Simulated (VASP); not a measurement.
OSZICAR of a VASP run on NbN (rock salt):

**OSZICAR**
```
       N       E                     dE             d eps       ncg     rms          rms(c)
DAV:   1     0.176660736314E+03    0.17666E+03   -0.10456E+04  2184   0.145E+03
DAV:   2    -0.856304405000E+01   -0.18522E+03   -0.17974E+03  2584   0.501E+02
DAV:   3    -0.187291402372E+02   -0.10166E+02   -0.98235E+01  3058   0.993E+01
DAV:   4    -0.193346328723E+02   -0.60549E+00   -0.60305E+00  3306   0.245E+01
DAV:   5    -0.193572176007E+02   -0.22585E-01   -0.22581E-01  3228   0.363E+00    0.135E+01
DAV:   6    -0.151359741655E+02    0.42212E+01   -0.22813E+01  3298   0.424E+01    0.525E+00
DAV:   7    -0.148553686592E+02    0.28061E+00   -0.18041E+00  3248   0.144E+01    0.259E+00
DAV:   8    -0.148537237103E+02    0.16449E-02   -0.21455E-01  3393   0.511E+00    0.622E-01
DAV:   9    -0.148517772657E+02    0.19464E-02   -0.18925E-02  3358   0.167E+00    0.418E-01
DAV:  10    -0.148528098666E+02   -0.10326E-02   -0.28745E-03  2718   0.678E-01    0.162E-01
DAV:  11    -0.148526885580E+02    0.12131E-03   -0.82076E-04  3111   0.315E-01    0.295E-02
DAV:  12    -0.148527079391E+02   -0.19381E-04   -0.60420E-05  2682   0.780E-02    0.138E-02
DAV:  13    -0.148527079635E+02   -0.24372E-07   -0.98318E-06  3257   0.294E-02
   1 F= -.14852708E+02 E0= -.14852823E+02  d E =-.148527E+02
```

**Question.** Which electronic solver shows in the log?

**Answer.** It is blocked Davidson (ALGO = Normal, or the opening steps of other solvers). The INCAR had ALGO = Normal.

**Question.** Can the final energy be trusted as converged?

**Answer.** The calculation finished and met its thresholds. It stopped with EDIFF = 1E-6, NELM = 100, NSW = 60 and EDIFFG = -0.01 after 1 ionic step (vdW-DF2, plane waves, VASP's PBE PAW potentials (set 64)).

The compound is NbN in the rock salt structure, the cubic δ form, which competes with hexagonal ones. It was relaxed first, which changed the volume by +9 %. The start is the result of an earlier pass. VASP warned that the highest band is occupied, so more bands are needed.
